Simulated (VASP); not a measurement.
These are LDA (Ceperley-Alder, Perdew-Zunger), VASP's LDA PAW potentials (set 64) (plane waves; VASP 6.6.1) values and carry that method's errors.

VASP ran on this input.

File KPOINTS:
```
K-points
0
gamma
  9 9 9
0 0 0
```

**INCAR**
```
! general
SYSTEM   =  InSb
PREC     =  Accurate
ENCUT    =  400   ! plane-wave cut-off (eV)
LREAL    =  .FALSE.   ! projection in real space or not
LASPH    =  .TRUE.

! electronic loop
EDIFF    =  1E-6
NELM     =  100   ! most electronic steps
ALGO     =  Normal
LMAXMIX  =  4   ! l cut-off of mixed one-centre charges

! smearing
ISMEAR   =  1   ! Methfessel-Paxton
SIGMA    =  0.1

! ions
IBRION   =  2   ! conjugate gradients
NSW      =  60   ! most ionic steps
ISIF     =  3   ! ions, shape and volume
EDIFFG   =  -0.01

! output
LWAVE    =  .FALSE.
LCHARG   =  .FALSE.
```

### POSCAR
```
InSb
1
   -0.0000000000     3.2275454791     3.2275454791
    3.2275454791     0.0000000000     3.2275454791
    3.2275454791     3.2275454791    -0.0000000000
In Sb
1 1
Direct
  0.0000000000   0.0000000000   0.0000000000
  0.2500000000   0.2500000000   0.2500000000
```

POTCAR, in this order: In_d Sb (LDA.64 set). Program: vasp_std.

The resulting files:

**OSZICAR**
```
       N       E                     dE             d eps       ncg     rms          rms(c)
DAV:   1     0.104738435538E+03    0.10474E+03   -0.69976E+03   910   0.115E+03
DAV:   2    -0.139088382165E+01   -0.10613E+03   -0.10371E+03   965   0.285E+02
DAV:   3    -0.818542615710E+01   -0.67945E+01   -0.67379E+01  1180   0.834E+01
DAV:   4    -0.836606052202E+01   -0.18063E+00   -0.18058E+00  1125   0.163E+01
DAV:   5    -0.837463664819E+01   -0.85761E-02   -0.85760E-02  1279   0.274E+00    0.440E+00
DAV:   6    -0.824737120100E+01    0.12727E+00   -0.18212E-01  1231   0.757E+00    0.250E+00
DAV:   7    -0.821586519042E+01    0.31506E-01   -0.79573E-02  1152   0.297E+00    0.567E-01
DAV:   8    -0.821413687751E+01    0.17283E-02   -0.73676E-03  1295   0.120E+00    0.335E-01
DAV:   9    -0.821420173245E+01   -0.64855E-04   -0.53300E-04  1000   0.247E-01    0.604E-02
DAV:  10    -0.821420283054E+01   -0.10981E-05   -0.23330E-05  1171   0.512E-02    0.332E-02
DAV:  11    -0.821420724829E+01   -0.44177E-05   -0.90163E-06   985   0.395E-02    0.130E-02
DAV:  12    -0.821420716336E+01    0.84926E-07   -0.39946E-07   540   0.968E-03
   1 F= -.82142072E+01 E0= -.82142215E+01  d E =-.821421E+01
```

File OUTCAR:
```
------------------------ aborting loop because EDIFF is reached ----------------------------------------
  FORCE on cell =-STRESS in cart. coord.  units (eV):
  Direction    XX          YY          ZZ          XY          YZ          ZX
  --------------------------------------------------------------------------------------
  Total       -0.0172557     -0.0172557     -0.0172557      0.0000000      0.0000000     -0.0000000
  in kB       -0.4111449     -0.4111449     -0.4111449      0.0000000      0.0000000     -0.0000000
  external PRESSURE =      -0.4111449 kB  Pullay stress =       0.0000000 kB
  volume of cell :       67.24
      direct lattice vectors                 reciprocal lattice vectors
     0.000000000  3.227545479  3.227545479    -0.154916485  0.154916485  0.154916485
     3.227545479  0.000000000  3.227545479     0.154916485 -0.154916485  0.154916485
     3.227545479  3.227545479  0.000000000     0.154916485  0.154916485 -0.154916485
  FREE ENERGIE OF THE ION-ELECTRON SYSTEM (eV)
  ---------------------------------------------------
  free  energy   TOTEN  =        -8.2142071634 eV

  energy  without entropy=       -8.2142502588  energy(sigma->0) =       -8.21422153

 reached required accuracy - stopping structural energy minimisation
```
(Selected blocks of OUTCAR.)

File OUTCAR:
```
 val. band max:        5.0091786896   @ k =   0.0000   0.0000   0.0000

 cond. band min:       5.4678250587   @ k =   0.4444   0.0000   0.0000


 Fermi energy:         5.0186902267

 k-point     1 :       0.0000    0.0000    0.0000
  band No.  band energies     occupation
      1      -9.5738      2.00000
      2      -9.5738      2.00000
      3      -9.5738      2.00000
      4      -9.4834      2.00000
      5      -9.4834      2.00000
      6      -5.8347      2.00000
      7       4.7061      2.00009
      8       5.0092      1.16019
      9       5.0092      1.16019
     10       5.0092      1.16018
     11       7.9169      0.00000
     12       7.9169      0.00000
     13       7.9169      0.00000

 k-point     2 :       0.1111    0.0000    0.0000
  band No.  band energies     occupation
      1      -9.5800      2.00000
      2      -9.5711      2.00000
      3      -9.5711      2.00000
      4      -9.4836      2.00000
      5      -9.4836      2.00000
      6      -5.7203      2.00000
      7       3.2916      2.00000
      8       4.8342      2.02556
      9       4.8342      2.02556
     10       5.8319     -0.00000
     11       8.1556      0.00000
     12       8.1556      0.00000
     13       8.1861      0.00000

 k-point     3 :       0.2222    0.0000    0.0000
  band No.  band energies     occupation
      1      -9.5957      2.00000
      2      -9.5645      2.00000
      3      -9.5645      2.00000
      4      -9.4837      2.00000
      5      -9.4837      2.00000
      6      -5.3936      2.00000
      7       1.6888      2.00000
      8       4.4827      2.00000
      9       4.4827      2.00000
     10       5.8441     -0.00000
     11       8.5825      0.00000
     12       8.5825      0.00000
     13       9.3079      0.00000

 k-point     4 :       0.3333    0.0000    0.0000
  band No.  band energies     occupation
      1      -9.6133      2.00000
      2      -9.5580      2.00000
      3      -9.5580      2.00000
...
```

Unless said otherwise, spin-orbit coupling is left out, though it shifts the bands of the heavy elements here.

The band edges printed in OUTCAR don't bound a gap: the 18 electrons fill nine bands, and at Γ bands 8 to 10 are degenerate and partly filled. LDA thus makes InSb gapless here, while the real crystal is a semiconductor with a small gap.

The structure comes from a computed database's InSb entry (F-43m); how it stands against other phases isn't given here. It was relaxed first, which changed the volume by -8 %. The start is the result of an earlier pass.
